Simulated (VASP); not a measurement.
All values below come from rev-vdW-DF2, VASP's PBE PAW potentials (set 64) (plane waves; VASP).

VASP ran on this input.

**INCAR**
```
PREC = Accurate
LASPH = .True.   # aspherical one-centre terms
SYSTEM = K2S
ISIF = 2   # forces and stress, cell fixed
LUSE_VDW = .True.
ISMEAR = 0   # Gaussian
AGGAC = 0.0
ZAB_VDW = -1.8867
PARAM1 = 0.1234568
NELM = 100
LREAL = .False.
GGA = MK
ENCUT = 520   # plane-wave cut-off (eV)
LCHARG = .False.
EDIFF = 1E-7   # SCF stop (eV)
PARAM2 = 0.7114
LWAVE = .False.
SIGMA = 0.05
ALGO = Normal
```

**POSCAR**
```
K2S
1
    0.0000000000     3.7216104857     3.7216104857
    3.7216104857     0.0000000000     3.7216104857
    3.7216104857     3.7216104857     0.0000000000
K S
2 1
Direct
  0.2500000000   0.2500000000   0.2500000000
  0.7500000000   0.7500000000   0.7500000000
  0.0000000000   0.0000000000   0.0000000000
```

### KPOINTS
```
Automatic mesh
0
Gamma
5 5 5
0 0 0
```

POTCAR, in this order: K_sv S (PBE.64 set). Program: vasp_std.

Output of the run:

OSZICAR:
```
       N       E                     dE             d eps       ncg     rms          rms(c)
DAV:   1     0.161972849930E+03    0.16197E+03   -0.11311E+04   320   0.130E+03
DAV:   2     0.765792470528E+01   -0.15431E+03   -0.15253E+03   360   0.340E+02
DAV:   3    -0.546533567757E+01   -0.13123E+02   -0.13103E+02   608   0.782E+01
DAV:   4    -0.577602574538E+01   -0.31069E+00   -0.31059E+00   440   0.114E+01
DAV:   5    -0.579163098696E+01   -0.15605E-01   -0.15605E-01   544   0.152E+00    0.542E+00
DAV:   6    -0.439577625613E+01    0.13959E+01   -0.44097E+00   392   0.881E+00    0.490E+00
DAV:   7    -0.431038749141E+01    0.85389E-01   -0.10403E+00   424   0.374E+00    0.381E+00
DAV:   8    -0.431507164386E+01   -0.46842E-02   -0.22834E-01   368   0.208E+00    0.594E-01
DAV:   9    -0.430457668919E+01    0.10495E-01   -0.71031E-02   384   0.858E-01    0.520E-01
DAV:  10    -0.430700055031E+01   -0.24239E-02   -0.43990E-03   352   0.338E-01    0.928E-02
DAV:  11    -0.430683203444E+01    0.16852E-03   -0.19678E-03   416   0.145E-01    0.387E-02
DAV:  12    -0.430691149703E+01   -0.79463E-04   -0.48771E-04   400   0.733E-02    0.596E-02
DAV:  13    -0.430690422222E+01    0.72748E-05   -0.13478E-04   472   0.367E-02    0.817E-03
DAV:  14    -0.430690450348E+01   -0.28126E-06   -0.12595E-06   416   0.769E-03    0.559E-03
DAV:  15    -0.430690447188E+01    0.31609E-07   -0.43628E-07   312   0.272E-03
   1 F= -.43069045E+01 E0= -.43069045E+01  d E =-.299294E-16
```

**OUTCAR**
```
------------------------ aborting loop because EDIFF is reached ----------------------------------------
  FORCE on cell =-STRESS in cart. coord.  units (eV):
  Direction    XX          YY          ZZ          XY          YZ          ZX
  --------------------------------------------------------------------------------------
  Total       -0.3159027     -0.3159027     -0.3159027     -0.0000000      0.0000000     -0.0000000
  in kB       -4.9095439     -4.9095439     -4.9095439     -0.0000000      0.0000000     -0.0000000
  external PRESSURE =      -4.9095439 kB  Pullay stress =       0.0000000 kB
  volume of cell :      103.09
      direct lattice vectors                 reciprocal lattice vectors
     0.000000000  3.721610486  3.721610486    -0.134350438  0.134350438  0.134350438
     3.721610486  0.000000000  3.721610486     0.134350438 -0.134350438  0.134350438
     3.721610486  3.721610486  0.000000000     0.134350438  0.134350438 -0.134350438
  FREE ENERGIE OF THE ION-ELECTRON SYSTEM (eV)
  ---------------------------------------------------
  free  energy   TOTEN  =        -4.3069044719 eV

  energy  without entropy=       -4.3069044719  energy(sigma->0) =       -4.30690447
```
(Selected blocks of OUTCAR.)

The compound is K2S in the antifluorite structure. This cell is one point of a volume scan, at 1.03 of the reference volume.
